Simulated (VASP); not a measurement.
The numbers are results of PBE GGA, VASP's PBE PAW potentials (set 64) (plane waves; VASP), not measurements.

VASP input:

### POSCAR
```
Ge
1
    0.0000000000     2.7593397468     2.8743122363
    2.8743122363     0.0000000000     2.8743122363
    2.8743122363     2.7593397468     0.0000000000
Ge
2
Direct
  0.0000000000   0.0000000000   0.0000000000
  0.2500000000   0.2500000000   0.2500000000
```

**INCAR**
```
SYSTEM = Ge
PREC = Accurate
ENCUT = 480
EDIFF = 1E-7
NELM = 100
ALGO = Normal
LREAL = .FALSE.
LASPH = .TRUE.
ISMEAR = 1
SIGMA = 0.1
GGA = PE
LMAXMIX = 4
LWAVE = .FALSE.
LCHARG = .FALSE.
ISIF = 2
```

### KPOINTS
```
Automatic
0
gamma
  10 10 10
0 0 0
```

POTCAR, in this order: Ge_d (PBE.64 set). Program: vasp_std.

Question: Estimate the energy per atom (σ→0), pressure.

Answer: 
```yaml
energy per atom (σ→0): -4.501 eV/atom
pressure: 2.92 GPa
```

OSZICAR:
```
...
DAV:   7    -0.900039857243E+01    0.32412E-01   -0.57650E-02  3838   0.238E+00    0.158E-01
DAV:   8    -0.900218104435E+01   -0.17825E-02   -0.71363E-03  4258   0.130E+00    0.606E-02
DAV:   9    -0.900216615667E+01    0.14888E-04   -0.24395E-04  4742   0.312E-01    0.191E-02
DAV:  10    -0.900218992259E+01   -0.23766E-04   -0.10075E-04  4088   0.163E-01    0.573E-03
DAV:  11    -0.900219152308E+01   -0.16005E-05   -0.99849E-06  4598   0.584E-02    0.190E-03
DAV:  12    -0.900219176694E+01   -0.24386E-06   -0.69045E-07  3964   0.118E-02    0.255E-04
DAV:  13    -0.900219170818E+01    0.58756E-07   -0.27959E-08  2300   0.255E-03
   1 F= -.90021917E+01 E0= -.90022595E+01  d E =0.203383E-03
```

The compound is Ge in the diamond structure. This cell was strained or had an atom moved on purpose.
